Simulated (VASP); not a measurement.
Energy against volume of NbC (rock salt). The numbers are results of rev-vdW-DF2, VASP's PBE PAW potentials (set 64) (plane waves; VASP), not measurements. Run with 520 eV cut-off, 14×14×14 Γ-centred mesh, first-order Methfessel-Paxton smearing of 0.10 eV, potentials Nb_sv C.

```csv
V (Å³/atom),E (eV/atom)
10.842,-8.67383
11.177,-8.68432
11.513,-8.67543
11.848,-8.64998
```

Q: Fit these four points and predict the energy of the run at 10.507 Å³/atom.

A: A cubic in V^(−2/3), the third-order Birch-Murnaghan form, passes through the four points with V0 = 11.18 Å³/atom and B0 = 307 GPa, and gives -8.6407 eV/atom there. The run gave -8.6407 eV/atom, +0.0 meV/atom from the fit; all five points give B0 = 307 GPa.

The compound is NbC in the rock salt structure. It was relaxed first.
